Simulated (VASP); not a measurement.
VASP runs on NaF (space group Fm-3m) share one base input (HSE06 screened hybrid, plane waves, VASP's PBE PAW potentials (set 64)) and change the settings named in each case.

File KPOINTS:
```
Automatic mesh
0
Gamma
8 8 8
0 0 0
```

File POSCAR:
```
NaF
1
    0.0000000000     2.3309270000     2.3309270000
    2.3309270000     0.0000000000     2.3309270000
    2.3309270000     2.3309270000     0.0000000000
Na F
1 1
Direct
  0.0000000000   0.0000000000   0.0000000000
  0.5000000000   0.5000000000   0.5000000000
```

INCAR:
```
SYSTEM = NaF
PREC = Accurate; ENCUT = 400; LREAL = .False.
LASPH = .True.; ISYM = 3
EDIFF = 1E-6; NELM = 100; ALGO = Normal
ISMEAR = 0; SIGMA = 0.05
GGA = PE; LHFCALC = .True.; AEXX = 0.25
HFSCREEN = 0.2; PRECFOCK = Fast
ISIF = 2
LWAVE = .False.; LCHARG = .False.
```

POTCAR, in this order: Na_pv F (PBE.64 set). Program: vasp_std.

```tsv
change	E(σ→0) (eV/atom)	pressure (GPa)
base run	-5.1827	-7.43
AEXX removed, HFSCREEN removed, ISYM removed, LHFCALC removed, PRECFOCK removed	-4.2933	(withheld)
HFRCUT = -1, HFSCREEN removed	-5.4349	(withheld)
KPOINTS 5×5×5 Γ-centred mesh	-5.1832	-7.39
KPOINTS 6×6×6 Γ-centred mesh	-5.1833	-7.37
KPOINTS 7×7×7 Γ-centred mesh	-5.1836	-7.35
KPOINTS 10×10×10 Γ-centred mesh	-5.1838	-7.34
ENCUT = 240	-5.3915	-131.31
ENCUT = 280	-5.2851	-68.79
EDIFF = 1E-12	-5.1827	-7.44
```

Task: What belongs in the gaps?

Result: 
- HFRCUT = -1, HFSCREEN removed, pressure (GPa): -7.48
- AEXX removed, HFSCREEN removed, ISYM removed, LHFCALC removed, PRECFOCK removed, pressure (GPa): -6.24

Energies of different potentials or functionals have different zeros. The pressures contain a large negative Pulay stress from the finite plane-wave cutoff, still several GPa at 400 eV, so they don't show that the cell is stretched. Compare functionals only at equal cutoff.

Left out are runs that ran out of time, are held back, or changed the cell or the kind of run, fixed moments of cells without a moment, rows past the twelfth, gaps on odd meshes, pressures of charged cells and columns that move by less than the noise.

The structure comes from a computed database's NaF entry; how it stands against other phases isn't given here. The cell was not relaxed at this level, its lattice was scaled by up to 2.5 %.
